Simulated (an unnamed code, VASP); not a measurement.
**Cross-check of Cu (Cu(100) slab) between VASP and the unnamed code**

Aim: how closely do two programs agree when they are given the same cell, functional and k mesh? The cell is taken from a series of runs on this material, whose earlier steps may have relaxed, scaled, displaced or heated it; both programs get it as it stands.

Main program and level: unnamed code; plane waves, with VASP 6.6.1 beside it; PBE.

### Step 1. Starting point

The cell holds 32 atoms: 32 Cu. Its edges and angles: a = 5.141 Å, b = 5.141 Å, c = 27.723 Å, α = 90.0°, β = 90.0°, γ = 90.0°. It derives from Cu. Slab of Cu cut on (1 0 0), 12.7 A thick, 2 x 2 surface cells, both faces free; (so at first; earlier steps may have moved the atoms). Lattice constants are starting values near those of PBE. Vacuum lies along c.

### Step 2. VASP: single point, PBE

With cell and atoms fixed, the geometry can't cause a difference; cores, projectors, grids and the points listed under the comparison can.

Lines of VASP's logs that name or quote its potential files are left out.

Contents of INCAR:

```
SYSTEM = Cu
PREC = Accurate
ENCUT = 520
EDIFF = 1E-06
NELM = 120
ISMEAR = -1
SIGMA = 0.1
LREAL = Auto
ALGO = Normal
GGA = PE
NBANDS = 204
LASPH = .TRUE.
LORBIT = 11
LWAVE = .FALSE.
LCHARG = .FALSE.
ISIF = 2
GGA_COMPAT = .FALSE.
KPAR = 4
```

Contents of POSCAR:

```
Cu
1.0
    5.1406700000      0.0000000000      0.0000000000
    0.0000000000      5.1406700000      0.0000000000
    0.0000000000      0.0000000000     27.7225000000
Cu
32
Direct
    0.2500000000      0.2500000000      0.2734700000
    0.0000000000      1.0000000000      0.3367700000
    0.2500000000      0.2500000000      0.4021800000
    0.0000000000      1.0000000000      0.4674300000
    0.2500000000      0.2500000000      0.5325700000
    0.0000000000      1.0000000000      0.5978200000
    0.2500000000      0.2500000000      0.6632300000
    0.0000000000      1.0000000000      0.7265300000
    0.2500000000      0.7500000000      0.2734700000
    0.0000000000      0.5000000000      0.3367700000
    0.2500000000      0.7500000000      0.4021800000
    0.0000000000      0.5000000000      0.4674300000
    0.2500000000      0.7500000000      0.5325700000
    0.0000000000      0.5000000000      0.5978200000
    0.2500000000      0.7500000000      0.6632300000
    0.0000000000      0.5000000000      0.7265300000
    0.7500000000      0.2500000000      0.2734700000
    0.5000000000      1.0000000000      0.3367700000
    0.7500000000      0.2500000000      0.4021800000
    0.5000000000      1.0000000000      0.4674300000
    0.7500000000      0.2500000000      0.5325700000
    0.5000000000      1.0000000000      0.5978200000
    0.7500000000      0.2500000000      0.6632300000
    0.5000000000      1.0000000000      0.7265300000
    0.7500000000      0.7500000000      0.2734700000
    0.5000000000      0.5000000000      0.3367700000
    0.7500000000      0.7500000000      0.4021800000
    0.5000000000      0.5000000000      0.4674300000
    0.7500000000      0.7500000000      0.5325700000
    0.5000000000      0.5000000000      0.5978200000
    0.7500000000      0.7500000000      0.6632300000
    0.5000000000      0.5000000000      0.7265300000
```

Contents of KPOINTS:

```
Automatic mesh
0
Gamma
9 9 1
0 0 0
```

The projector-augmented-wave data sets are Cu (PBE family, release 64).

On the command line:

```console
$ mpirun -np 4 vasp_std
```

Numbers of over 12 decimals in the logs are rounded to 6 here.

What it wrote:

```text
[banner, memory and clock lines left out]
running    4 mpi-ranks, on    1 nodes
[...]
LDA part: xc-table for (Slater+PW92), standard interpolation
 POSCAR, INCAR and KPOINTS ok, starting setup
[...]
entering main loop
       N       E                     dE             d eps       ncg     rms          rms(c)
DAV:   1     0.365789928839E+04    0.36579E+04   -0.15130E+05  6120   0.252E+03
DAV:   2     0.483998386278E+03   -0.31739E+04   -0.30864E+04  6120   0.558E+02
DAV:   3    -0.995693948268E+02   -0.58357E+03   -0.54322E+03  6120   0.266E+02
DAV:   4    -0.140137363381E+03   -0.40568E+02   -0.38389E+02  6608   0.944E+01
[...]
DAV:  25    -0.114723765992E+03   -0.11950E-04   -0.13935E-06  3812   0.193E-02    0.171E-03
DAV:  26    -0.114723767135E+03   -0.11425E-05   -0.42996E-07  3840   0.701E-03    0.522E-04
DAV:  27    -0.114723767667E+03   -0.53253E-06   -0.22007E-07  3508   0.271E-03
   1 F= -.11472377E+03 E0= -.11455869E+03  d E =-.330161E+00
```

From OUTCAR (step 2):

```text
  Total       -3.4751615     -3.4751615      1.8125963      0.0000000      0.0000000      0.0000000
  in kB       -7.6000024     -7.6000024      3.9640563      0.0000000      0.0000000      0.0000000
  external PRESSURE =      -3.7453161 kB  Pullay stress =       0.0000000 kB

 POSITION                                       TOTAL-FORCE (eV/Angst)
 -----------------------------------------------------------------------------------
      1.28517      1.28517      7.58127         0.000000      0.000000     -0.032253
      0.00000      0.00000      9.33611         0.000000     -0.000000     -0.008917
      1.28517      1.28517     11.14944        -0.000000      0.000000      0.000011
      0.00000      0.00000     12.95833         0.000000      0.000000      0.000060
      1.28517      1.28517     14.76417        -0.000000      0.000000     -0.000060
      0.00000      0.00000     16.57306         0.000000     -0.000000     -0.000011
      1.28517      1.28517     18.38639         0.000000     -0.000000      0.008917
      0.00000      0.00000     20.14123        -0.000000     -0.000000      0.032253
      1.28517      3.85550      7.58127         0.000000     -0.000000     -0.032253
      0.00000      2.57034      9.33611         0.000000     -0.000000     -0.008917
      1.28517      3.85550     11.14944        -0.000000      0.000000      0.000011
      0.00000      2.57034     12.95833         0.000000     -0.000000      0.000060
      1.28517      3.85550     14.76417        -0.000000     -0.000000     -0.000060
      0.00000      2.57034     16.57306         0.000000     -0.000000     -0.000011
[...]
-----------------------------------------------------------------------------------
    total drift:                               -0.000000      0.000000     -0.000000

  FREE ENERGIE OF THE ION-ELECTRON SYSTEM (eV)
  ---------------------------------------------------
  free  energy   TOTEN  =      -114.7237676675 eV

  energy  without entropy=     -114.3936065699  energy(sigma->0) =     -114.55868712

[... 3 further parts left out ...]
[key lines of the parts left out:]
E-fermi :   1.7600
```

### Step 3. The unnamed code: single point, PBE

The unnamed code runs on its default PAW (the set named soft_2) files.

The same cell, functional, mesh and smearing now go to the unnamed code, which takes its cutoff from its data sets.

Contents of input.yaml:

```yaml
crystal:
  lattice:
    - [5.14067, 0.0, 0.0]
    - [0.0, 5.14067, 0.0]
    - [0.0, 0.0, 27.7225]
  atoms:
    - { symbol: Cu, position: [0.25, 0.25, 0.27347] }
    - { symbol: Cu, position: [0.0, 1.0, 0.33677] }
    - { symbol: Cu, position: [0.25, 0.25, 0.40218] }
    - { symbol: Cu, position: [1.0, 1.0, 0.46743] }
    - { symbol: Cu, position: [0.25, 0.25, 0.53257] }
    - { symbol: Cu, position: [1.0, 1.0, 0.59782] }
    - { symbol: Cu, position: [0.25, 0.25, 0.66323] }
    - { symbol: Cu, position: [1.0, 0.0, 0.72653] }
    - { symbol: Cu, position: [0.25, 0.75, 0.27347] }
    - { symbol: Cu, position: [0.0, 0.5, 0.33677] }
    - { symbol: Cu, position: [0.25, 0.75, 0.40218] }
    - { symbol: Cu, position: [1.0, 0.5, 0.46743] }
    - { symbol: Cu, position: [0.25, 0.75, 0.53257] }
    - { symbol: Cu, position: [0.0, 0.5, 0.59782] }
    - { symbol: Cu, position: [0.25, 0.75, 0.66323] }
    - { symbol: Cu, position: [1.0, 0.5, 0.72653] }
    - { symbol: Cu, position: [0.75, 0.25, 0.27347] }
    - { symbol: Cu, position: [0.5, 1.0, 0.33677] }
    - { symbol: Cu, position: [0.75, 0.25, 0.40218] }
    - { symbol: Cu, position: [0.5, 1.0, 0.46743] }
    - { symbol: Cu, position: [0.75, 0.25, 0.53257] }
    - { symbol: Cu, position: [0.5, 1.0, 0.59782] }
    - { symbol: Cu, position: [0.75, 0.25, 0.66323] }
    - { symbol: Cu, position: [0.5, 0.0, 0.72653] }
    - { symbol: Cu, position: [0.75, 0.75, 0.27347] }
    - { symbol: Cu, position: [0.5, 0.5, 0.33677] }
    - { symbol: Cu, position: [0.75, 0.75, 0.40218] }
    - { symbol: Cu, position: [0.5, 0.5, 0.46743] }
    - { symbol: Cu, position: [0.75, 0.75, 0.53257] }
    - { symbol: Cu, position: [0.5, 0.5, 0.59782] }
    - { symbol: Cu, position: [0.75, 0.75, 0.66323] }
    - { symbol: Cu, position: [0.5, 0.5, 0.72653] }
kpoints:
  mp_grid: { grid: [9, 9, 1] }
hamiltonian:
  xc: pbe
scf:
  occupations: { method: fermi_dirac, width: 0.1 }
output:
  forces: true
```

On the command line:

```console
$ dft run input.yaml --threads 5 --pin off --max-ram 81920MiB --backend cuda --events-out ev --progress --plain --runs-dir out
```

What it wrote:

```text
Engine: dft, x86_64-unknown-linux-gnu
Pseudopotentials: kind: paw
Pseudopotential: Cu, paw, valence charge 19, recommended cutoff 420 eV (normal), Cu.paw
Functional definition: PBE
  parameter kappa = 0.804
  parameter beta = 0.066725
  exchange = pbe_x(kappa = kappa, mu = beta*pi^2/3)
  correlation = pbe_c(beta = beta)
device memory: the entry about to start is reckoned to put 14.4 GiB on a device that reports 78.6 GiB free
GPU FFT provider: cuFFT
GPU libraries: cuBLAS 13.8.2, cuFFT 12.4.0, cuSOLVER 12.3.4
Crystal: 32 atoms, lattice volume = 732.608 Å³
Basis set: ecut = 420 eV, 14317 PW (Γ), exchange–correlation on 72×72×384 points (8 copies of the dense FFT grid, shifted against one another)
Bands: 336, of which v1, the nominal top of the filled ones, is band 304 counted from 1 (303 counted from 0)
Symmetry: 64 space group operations
Space group: P4/nmm (ITA 129), of the structure as read, at distance tolerance 9.0e-5 Å
k-points: 15 of 81
Non-local potential: Cu, projectors of the file, l = 0: 3, l = 1: 2, l = 2: 3, l = 3: 1
PAW form: soft (Blöchl's): semilocal exchange-correlation on the pseudo side does not see the compensation charge
PAW one-centre angular grid: Cu, 590 points (default); XC on 64 Gauss nodes
Initial density: superposition of atomic densities (neutral atoms: chi_scale 0, normalization atom), corrected by the library's trained network
Initial wavefunctions: pseudopotential atomic-orbital guess
GPU buffer pool allocated for 248832 grid points (all kernels)
GPU transforms: local potential and band sums: pruned to the plane-wave sphere, on 36×36×192
Functional: x = pbe(κ = 0.804, μ = 0.219515), c = pbe(β = 0.066725)
SCF iter   1: F=—  HF=-212000.853442 eV  |F-HF|=—  |Δ(HF+E_count)|=         —  Δρ=2.39e-3  dr2=4.01e-1  ethr=1.77e-3  ⟨swp⟩=6.0  Hψ=19865  notcnv=0  defer=39
preconditioner: auto → LDOS  [metal: Δε(μ)=0.016 eV  Ē_g=6.293 eV  σ=0.100 eV  W_gap=0.04  n_scr=210 (ndim 8)  ℏωp=25.7 eV  f_vac=0.453  D(μ)=10.28/eV (n_scr^D=50)  β→1.0]
SCF iter   2: F=—  HF=-212000.854168 eV  |F-HF|=—  |Δ(HF+E_count)|=   7.25e-4  Δρ=2.26e-3  dr2=2.74e-2  ethr=6.59e-5  ⟨swp⟩=1.9  Hψ=7298  notcnv=0  defer=156
SCF iter   3: F=—  HF=-212000.863397 eV  |F-HF|=—  |Δ(HF+E_count)|=   9.23e-3  Δρ=2.07e-3  dr2=1.89e-2  ethr=4.51e-6  ⟨swp⟩=2.6  Hψ=9082  notcnv=0  defer=156
SCF iter   4: F=—  HF=-212000.866844 eV  |F-HF|=—  |Δ(HF+E_count)|=   3.45e-3  Δρ=3.33e-4  dr2=7.44e-4  ethr=3.10e-6  ⟨swp⟩=2.0  Hψ=7364  notcnv=0  defer=156
SCF iter   5: F=—  HF=-212000.852180 eV  |F-HF|=—  |Δ(HF+E_count)|=   1.47e-2  Δρ=1.34e-4  dr2=1.17e-4  ethr=1.22e-7  ⟨swp⟩=3.0  Hψ=9754  notcnv=0  defer=156
SCF iter   6: F=—  HF=-212000.852241 eV  |F-HF|=—  |Δ(HF+E_count)|=   6.05e-5  Δρ=7.28e-5  dr2=3.26e-5  ethr=1.93e-8  ⟨swp⟩=2.0  Hψ=7937  notcnv=0  defer=156
SCF iter   7: F=—  HF=-212000.858832 eV  |F-HF|=—  |Δ(HF+E_count)|=   6.59e-3  Δρ=1.55e-5  dr2=2.16e-6  ethr=5.36e-9  ⟨swp⟩=2.3  Hψ=7579  notcnv=0  defer=156
SCF iter   8: F=—  HF=-212000.858833 eV  |F-HF|=—  |Δ(HF+E_count)|=   4.36e-7  Δρ=1.61e-5  dr2=1.34e-6  ethr=3.55e-10  ⟨swp⟩=3.1  Hψ=10911  notcnv=0  defer=156
SCF iter   9: F=—  HF=-212000.858833 eV  |F-HF|=—  |Δ(HF+E_count)|=   3.15e-7  Δρ=3.51e-6  dr2=1.19e-7  ethr=2.20e-10  ⟨swp⟩=2.0  Hψ=7395  notcnv=0  defer=156
SCF iter  10: F=-212000.858834 eV  HF=-212000.858834 eV  |F-HF|=1.07e-7  |Δ(HF+E_count)|=   2.96e-7  Δρ=2.38e-6  dr2=5.37e-8  ethr=1.64e-11  ⟨swp⟩=4.1  Hψ=16864  notcnv=0
SCF 1 converged in 10 iterations: F = -212000.858834 eV  dr2 = 5.37e-8
  greatest PAW one-centre occupation: 1.000 electrons in one spin orbital (limit 2), on the Cu atom at site 31 (counted from 0), in its partial waves of l = 0
SCF converged after 10 iterations
Free energy (F): -212000.858834 eV
Harris-Foulkes:  -212000.858834 eV  (|F-HF|=1.07e-7)
Internal energy: -212000.525762 eV  (E = F + TS)
E sigma→0 (E₀):  -212000.692298 eV
Entropy (-TS):   -0.333072 eV (-10.408 meV/atom)
Fermi energy:    6.487283 eV
--- Per-component energies (eV) ---
  E_band       = -17672.059861
  E_kinetic    = 9589.944051
  E_local      = -1496951.632308  (includes V_loc(G=0)·N_el)
  E_nonlocal   = 12506.155626
  E_hartree    = 737688.757714
  E_xc         = -2852.106359
  E_vxc        = -3679.310302  (∫ρ·V_xc dr)
  E_paw        = -53242.211606  (= ΣΔE_a)
  E_vpaw       = -14514.925261  (= ΣTr[D̂ρ^β])
  E_aug_tail   = 0.008636  (compensation charges beyond the density's cutoff)
  E_ewald      = 581260.558484
  E_smearing   = -0.333072  (= −TS)
  E_closure    = 0.000000  (closes the sum)
  Σ components = -212000.858834   (vs F -212000.858834, Δ=0.00e0)
--- Forces (eV/Å), atoms counted from 1 ---
  atom   1  Cu     0.00000000     0.00000000    -0.00756738
  atom   2  Cu     0.00000000    -0.00000000    -0.01103122
  atom   3  Cu    -0.00000000    -0.00000000    -0.00150060
  atom   4  Cu     0.00000000     0.00000000     0.00177003
  atom   5  Cu     0.00000000     0.00000000    -0.00177003
  atom   6  Cu     0.00000000    -0.00000000     0.00150060
  atom   7  Cu     0.00000000    -0.00000000     0.01103122
  atom   8  Cu    -0.00000000     0.00000000     0.00756738
  atom   9  Cu     0.00000000     0.00000000    -0.00756738
  atom  10  Cu     0.00000000     0.00000000    -0.01103122
  atom  11  Cu    -0.00000000     0.00000000    -0.00150060
  atom  12  Cu    -0.00000000     0.00000000     0.00177003
  atom  13  Cu     0.00000000     0.00000000    -0.00177003
  atom  14  Cu     0.00000000    -0.00000000     0.00150060
  atom  15  Cu     0.00000000    -0.00000000     0.01103122
  atom  16  Cu    -0.00000000     0.00000000     0.00756738
  atom  17  Cu     0.00000000     0.00000000    -0.00756738
  atom  18  Cu     0.00000000     0.00000000    -0.01103122
  atom  19  Cu    -0.00000000     0.00000000    -0.00150060
  atom  20  Cu    -0.00000000    -0.00000000     0.00177003
  atom  21  Cu     0.00000000    -0.00000000    -0.00177003
  atom  22  Cu     0.00000000    -0.00000000     0.00150060
  atom  23  Cu    -0.00000000     0.00000000     0.01103122
  atom  24  Cu     0.00000000    -0.00000000     0.00756738
  atom  25  Cu    -0.00000000     0.00000000    -0.00756738
  atom  26  Cu     0.00000000    -0.00000000    -0.01103122
  atom  27  Cu    -0.00000000    -0.00000000    -0.00150060
  atom  28  Cu     0.00000000     0.00000000     0.00177003
  atom  29  Cu     0.00000000     0.00000000    -0.00177003
  atom  30  Cu     0.00000000     0.00000000     0.00150060
  atom  31  Cu     0.00000000     0.00000000     0.01103122
  atom  32  Cu    -0.00000000     0.00000000     0.00756738
  max |Σ_I F_I| component: 6.07e-18 eV/Å
```

Run time: 2.6 s. Hardware: 1 × NVIDIA H100 80GB HBM3 with 5 threads of AMD EPYC 7R13 (Zen 3), shared host; peak memory 1.2 GiB.

In the SCF lines HF is the Harris–Foulkes energy and dr2 the Hartree energy of the density residual, in eV; the loop may stop once dr2 is under the threshold and the program's other checks hold. Hψ counts applications of the Hamiltonian.

### Step 4. Comparison

Known differences besides the potentials themselves: the data sets hold 608 valence electrons in the unnamed code (on its default PAW (the set named soft_2) files) and 352 in VASP; the cutoff is 420 eV in the unnamed code and 520 eV in VASP (PREC = Accurate, projectors in real space). Total energies have different zeros and are not compared.

The largest component of a force difference here is 25 meV/Å. Where the cell holds vacuum, a pressure given here is an average over it and none of the material.

### Step 5. What came out

```json
{
 "r.m.s. force difference (single point, PBE)": "7.2 meV/Å"
}
```

What this shows: The r.m.s. force difference is 7.2 meV/Å (single point, PBE), within the 12 meV/Å picked in this series as the mark of a large difference. The data sets hold unlike numbers of valence electrons (608 in the unnamed code and 352 in VASP), so part of the differences may come from the potentials. How closely two codes agree says nothing of how well the functional describes the real material.

[Lines on the potential files, build, host, timing and source positions are cut from VASP's logs without a mark.]

[Logs are printed without paths, hosts, clocks, repeated set-up lines and the standing remarks that a program may print on its own settings, such as how far it seeks lower states.]

[Hosts, paths, dates, database ids (printed as entryN), source tags and the programs' standing remarks are cut or masked in the printed files.]

[VASP runs that did not converge can be left out without a line of their own.]
